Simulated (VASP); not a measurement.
These are PBE GGA, VASP's PBE PAW potentials (set 64) (plane waves; VASP) values and carry that method's errors.

Input for VASP

File POSCAR:
```
Sr(ZnSb)2
1.0
  4.5128600000   0.0000000000   0.0000000000
 -2.2564300000   3.9082510000   0.0000000000
  0.0000000000   0.0000000000   7.7399000000
Sr Zn Sb
1 2 2
Cart
  0.0000000000   0.0000000000   0.0000000000
  2.2564322564   1.3027490306   2.8339643850
 -0.0000022564   2.6055019694   4.9059356150
 -0.0000022564   2.6055019694   2.1054849970
  2.2564322564   1.3027490306   5.6344150030
```

KPOINTS:
```
kpoints
0
G
7 7 4
```

INCAR:
```
SYSTEM = Sr(ZnSb)2
PREC = Accurate; ENCUT = 400; LREAL = F
LASPH = T
EDIFF = 1E-6; NELM = 100; ALGO = Normal
LMAXMIX = 4
ISMEAR = 1; SIGMA = 0.1
GGA = PE
ISIF = 2
LWAVE = F; LCHARG = F
```

POTCAR, in this order: Sr_sv Zn Sb (PBE.64 set). Program: vasp_std.

Q: What does the run give for the energy per atom (σ→0), pressure, largest force?

A: 
* **energy per atom (σ→0)**: -2905 meV/atom
* **pressure**: 1.09 GPa
* **largest force**: 0.107 eV/Å

OSZICAR:
```
...
DAV:   8    -0.145284475213E+02   -0.10043E-02   -0.36795E-02  1940   0.203E+00    0.840E-01
DAV:   9    -0.145269161291E+02    0.15314E-02   -0.14089E-02  1582   0.690E-01    0.196E-01
DAV:  10    -0.145271398078E+02   -0.22368E-03   -0.17088E-03  1660   0.202E-01    0.450E-02
DAV:  11    -0.145272072540E+02   -0.67446E-04   -0.16230E-04  2214   0.771E-02    0.233E-02
DAV:  12    -0.145272531348E+02   -0.45881E-04   -0.52636E-05  1552   0.348E-02    0.728E-03
DAV:  13    -0.145272599744E+02   -0.68396E-05   -0.68188E-06  1442   0.137E-02    0.350E-03
DAV:  14    -0.145272607800E+02   -0.80564E-06   -0.16539E-06  1106   0.780E-03
   1 F= -.14527261E+02 E0= -.14527402E+02  d E =0.423961E-03
```

The structure comes from a computed database's SrZn2Sb2 entry (P-3m1); how it stands against other phases isn't given here. The cell was not relaxed at this level.
